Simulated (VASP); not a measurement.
Method: PBE GGA, VASP's PBE PAW potentials (set 64) (plane waves; VASP).

VASP input:

INCAR:
```
SYSTEM = CuI
PREC = Accurate
ENCUT = 500
EDIFF = 1E-6
NELM = 100
ALGO = Normal
LREAL = .FALSE.
LASPH = .TRUE.
ISMEAR = 0
SIGMA = 0.05
GGA = PE
LMAXMIX = 4
LWAVE = .FALSE.
LCHARG = .FALSE.
IBRION = 2
ISIF = 3
NSW = 40
EDIFFG = -0.02
PSTRESS = 450
```

File KPOINTS:
```
Automatic mesh
0
gamma
  8 8 8
```

POSCAR:
```
CuI
1.0
  0.0000000000   2.7249372396   2.7249372396
  2.7249372396   0.0000000000   2.7249372396
  2.7249372396   2.7249372396   0.0000000000
Cu I
1 1
Cartesian
  0.0000000000   0.0000000000   0.0000000000
  1.3624686198   1.3624686198   1.3624686198
```

POTCAR, in this order: Cu I (PBE.64 set). Program: vasp_std.

The run wrote:

**OSZICAR**
```
       N       E                     dE             d eps       ncg     rms          rms(c)
DAV:   1     0.108978979519E+03    0.10898E+03   -0.82509E+03   772   0.159E+03
DAV:   2     0.289852032574E+01   -0.10608E+03   -0.10003E+03   769   0.285E+02
DAV:   3    -0.475554798074E+01   -0.76541E+01   -0.75734E+01  1032   0.857E+01
DAV:   4    -0.498306449520E+01   -0.22752E+00   -0.22738E+00   903   0.132E+01
DAV:   5    -0.498988949576E+01   -0.68250E-02   -0.68248E-02  1098   0.239E+00    0.844E+00
DAV:   6    -0.481703035577E+01    0.17286E+00   -0.66519E+00   809   0.871E+01    0.547E+00
DAV:   7    -0.451319514886E+01    0.30384E+00   -0.15597E+00   894   0.508E+01    0.295E+00
DAV:   8    -0.451134808625E+01    0.18471E-02   -0.81435E-02  1139   0.510E+00    0.717E-01
DAV:   9    -0.450436779941E+01    0.69803E-02   -0.33170E-02   914   0.674E+00    0.137E-01
DAV:  10    -0.450463739159E+01   -0.26959E-03   -0.16401E-03  1176   0.571E-01    0.814E-02
DAV:  11    -0.450469512401E+01   -0.57732E-04   -0.43010E-04   962   0.741E-01    0.580E-02
DAV:  12    -0.450468227908E+01    0.12845E-04   -0.62911E-05   934   0.274E-01    0.159E-02
DAV:  13    -0.450468287041E+01   -0.59133E-06   -0.96977E-06  1168   0.100E-01
   1 F= 0.68611545E+01 E0= 0.68611545E+01  d E =0.686115E+01
       N       E                     dE             d eps       ncg     rms          rms(c)
DAV:   1    -0.289637564936E+02   -0.24459E+02   -0.29873E+02   869   0.453E+02    0.552E+01
DAV:   2    -0.281454411018E+02    0.81832E+00   -0.49859E+02   754   0.757E+02    0.256E+01
DAV:   3    -0.259906833368E+01    0.25546E+02   -0.10076E+02   904   0.224E+02    0.105E+01
DAV:   4    -0.130388449771E+01    0.12952E+01   -0.27740E+01   931   0.220E+02    0.107E+01
DAV:   5    -0.114129068545E+01    0.16259E+00   -0.19951E+01   849   0.161E+02    0.916E+00
DAV:   6    -0.552953275640E+00    0.58834E+00   -0.17298E+00   939   0.520E+01    0.585E+00
DAV:   7    -0.633742445461E+00   -0.80789E-01   -0.16983E-01  1170   0.811E+00    0.869E+00
DAV:   8    -0.447449816438E+00    0.18629E+00   -0.13856E+00   894   0.519E+01    0.296E+00
DAV:   9    -0.445170548172E+00    0.22793E-02   -0.10219E-01  1188   0.669E+00    0.307E+00
DAV:  10    -0.445590979402E+00   -0.42043E-03   -0.17869E-03   909   0.392E-01    0.300E+00
DAV:  11    -0.445154552371E+00    0.43643E-03   -0.49854E-05  1179   0.187E-01    0.293E+00
DAV:  12    -0.441262170180E+00    0.38924E-02   -0.11086E-02  1121   0.129E+00    0.427E-01
DAV:  13    -0.441412192385E+00   -0.15002E-03   -0.42172E-03  1193   0.145E+00    0.197E+00
DAV:  14    -0.439233807464E+00    0.21784E-02   -0.16515E-03   974   0.104E+00    0.112E+00
DAV:  15    -0.438192615280E+00    0.10412E-02   -0.19547E-03  1007   0.957E-01    0.149E-01
DAV:  16    -0.438049975341E+00    0.14264E-03   -0.24194E-04  1085   0.623E-01    0.112E-01
DAV:  17    -0.438025186618E+00    0.24789E-04   -0.15182E-04  1141   0.388E-01    0.221E-01
DAV:  18    -0.438025831843E+00   -0.64522E-06   -0.10899E-05  1001   0.345E-02    0.221E-01
DAV:  19    -0.438019058724E+00    0.67731E-05   -0.39748E-06   881   0.472E-02    0.157E-01
DAV:  20    -0.438016983692E+00    0.20750E-05   -0.96875E-07   392   0.450E-02    0.140E-01
DAV:  21    -0.438013810025E+00    0.31737E-05   -0.35331E-06   874   0.489E-02    0.913E-02
DAV:  22    -0.438012266864E+00    0.15432E-05   -0.20350E-06   677   0.210E-02    0.444E-02
DAV:  23    -0.438011952144E+00    0.31472E-06   -0.82388E-07   392   0.891E-03
   2 F= 0.80608260E+01 E0= 0.80608260E+01  d E =0.119967E+01
       N       E                     dE             d eps       ncg     rms          rms(c)
DAV:   1    -0.133800100617E+02   -0.12942E+02   -0.21483E+02   774   0.479E+02    0.217E+01
DAV:   2    -0.513224996477E+01    0.82478E+01   -0.42893E+01   954   0.223E+02    0.368E+00
DAV:   3    -0.429316349966E+01    0.83909E+00   -0.41290E+00   918   0.653E+01    0.483E+00
DAV:   4    -0.390161910130E+01    0.39154E+00   -0.13786E+00  1035   0.319E+01    0.153E+00
DAV:   5    -0.388118668097E+01    0.20432E-01   -0.81041E-02   958   0.857E+00    0.105E+00
DAV:   6    -0.387519531825E+01    0.59914E-02   -0.86707E-03  1171   0.368E+00    0.449E-01
DAV:   7    -0.387369649614E+01    0.14988E-02   -0.12739E-02   894   0.378E+00    0.636E-02
DAV:   8    -0.387367147915E+01    0.25017E-04   -0.81193E-04  1005   0.991E-01    0.475E-02
DAV:   9    -0.387367204460E+01   -0.56546E-06   -0.52015E-05  1213   0.110E-01    0.376E-02
DAV:  10    -0.387367417226E+01   -0.21277E-05   -0.21821E-06   545   0.378E-02    0.348E-02
DAV:  11    -0.387366961619E+01    0.45561E-05   -0.54777E-05   929   0.306E-01    0.541E-02
DAV:  12    -0.387366860688E+01    0.10093E-05   -0.46638E-06  1128   0.482E-02    0.273E-02
DAV:  13    -0.387366816315E+01    0.44374E-06   -0.83301E-07   397   0.277E-02
   3 F= 0.67111323E+01 E0= 0.67111323E+01  d E =-.150022E+00
       N       E                     dE             d eps       ncg     rms          rms(c)
DAV:   1    -0.382891940650E+01    0.44749E-01   -0.99809E-02   804   0.919E+00    0.638E-01
DAV:   2    -0.382522655861E+01    0.36928E-02   -0.58388E-02   829   0.942E+00    0.277E-01
DAV:   3    -0.382280622535E+01    0.24203E-02   -0.11695E-02   834   0.445E+00    0.110E-01
DAV:   4    -0.382257835128E+01    0.22787E-03   -0.66362E-04   874   0.261E-01    0.349E-02
DAV:   5    -0.382256798148E+01    0.10370E-04   -0.35034E-05  1065   0.205E-01    0.220E-02
DAV:   6    -0.382256499354E+01    0.29879E-05   -0.83047E-06  1126   0.350E-02    0.461E-03
DAV:   7    -0.382256478366E+01    0.20988E-06   -0.51078E-07   397   0.334E-02
   4 F= 0.67101414E+01 E0= 0.67101414E+01  d E =-.151013E+00
       N       E                     dE             d eps       ncg     rms          rms(c)
DAV:   1    -0.380686051757E+01    0.15704E-01   -0.99287E-03   804   0.290E+00    0.200E-01
DAV:   2    -0.380649017778E+01    0.37034E-03   -0.56594E-03   829   0.296E+00    0.856E-02
DAV:   3    -0.380625855725E+01    0.23162E-03   -0.11317E-03   834   0.138E+00    0.353E-02
DAV:   4    -0.380623619018E+01    0.22367E-04   -0.64926E-05   884   0.932E-02    0.105E-02
DAV:   5    -0.380623537726E+01    0.81292E-06   -0.27475E-06   818   0.569E-02
   5 F= 0.67100931E+01 E0= 0.67100931E+01  d E =-.151061E+00
```

### OUTCAR
```
------------------------ aborting loop because EDIFF is reached ----------------------------------------
  FORCE on cell =-STRESS in cart. coord.  units (eV):
  Direction    XX          YY          ZZ          XY          YZ          ZX
  --------------------------------------------------------------------------------------
  Total       10.5371640     10.5371640     10.5371640      0.0000000      0.0000000     -0.0000000
  in kB      450.8915635    450.8915635    450.8915635      0.0000000      0.0000000     -0.0000000
  external PRESSURE =       0.8915635 kB  Pullay stress =     450.0000000 kB
  volume of cell :       37.44
      direct lattice vectors                 reciprocal lattice vectors
    -0.000000000  2.655282535  2.655282535    -0.188303879  0.188303879  0.188303879
     2.655282535  0.000000000  2.655282535     0.188303879 -0.188303879  0.188303879
     2.655282535  2.655282535 -0.000000000     0.188303879  0.188303879 -0.188303879
  FREE ENERGIE OF THE ION-ELECTRON SYSTEM (eV)
  ---------------------------------------------------
  free  energy   TOTEN  =        -3.8062353773 eV

  energy  without entropy=       -3.8062353773  energy(sigma->0) =       -3.80623538
  enthalpy is  TOTEN    =         6.7100931238 eV   P V=       10.5163285010

 reached required accuracy - stopping structural energy minimisation
```
(Selected blocks of OUTCAR.)

**CONTCAR**
```
CuI
   1.00000000000000
    -0.0000000000000000    2.6552825349725415    2.6552825349725415
     2.6552825349725415    0.0000000000000000    2.6552825349725415
     2.6552825349725415    2.6552825349725415   -0.0000000000000000
  Cu              I
     1     1
Direct
     0.0000000000000000    0.0000000000000000    0.0000000000000000
     0.2500000000000000    0.2500000000000000    0.2500000000000000
```

OUTCAR:
```
 val. band max:        9.8755086269   @ k =   0.0000   0.0000   0.0000

 cond. band min:      11.5683843148   @ k =   0.5000   0.5000   0.0000


 Fermi energy:        10.1299739311

 k-point     1 :       0.0000    0.0000    0.0000
  band No.  band energies     occupation
      1      -7.0474      2.00000
      2       3.7236      2.00000
      3       3.7236      2.00000
      4       3.7236      2.00000
      5       5.6397      2.00000
      6       5.6397      2.00000
      7       9.8755      2.00000
      8       9.8755      2.00000
      9       9.8755      2.00000
     10      12.4027      0.00000
     11      14.0786      0.00000
     12      14.0786      0.00000
     13      14.0786      0.00000

 k-point     2 :       0.1250    0.0000    0.0000
  band No.  band energies     occupation
      1      -6.8859      2.00000
      2       3.4435      2.00000
      3       3.7519      2.00000
      4       3.7519      2.00000
      5       5.6239      2.00000
      6       5.6239      2.00000
      7       8.6061      2.00000
      8       9.5803      2.00000
      9       9.5803      2.00000
     10      12.9062      0.00000
     11      14.4683      0.00000
     12      14.4683      0.00000
     13      14.6254      0.00000

 k-point     3 :       0.2500    0.0000    0.0000
  band No.  band energies     occupation
      1      -6.4504      2.00000
      2       2.6525      2.00000
      3       3.8119      2.00000
      4       3.8119      2.00000
      5       5.6117      2.00000
      6       5.6117      2.00000
      7       7.0046      2.00000
      8       8.9971      2.00000
      9       8.9971      2.00000
     10      12.6737      0.00000
     11      14.9546      0.00000
     12      14.9546      0.00000
     13      16.4551      0.00000

 k-point     4 :       0.3750    0.0000    0.0000
  band No.  band energies     occupation
      1      -5.9231      2.00000
      2       1.6770      2.00000
      3       3.8558      2.00000
...
```

Energy and stress use the plane-wave basis of the starting cell. Unless said otherwise, spin-orbit coupling is left out, though it shifts the bands of the heavy elements here.

The compound is CuI in the zinc blende structure. This run relaxes it under an external pressure of 45 GPa, where the structure is hypothetical: real CuI turns into denser phases at far lower pressures. Symmetry was kept, so distortions that lower it aren't found.
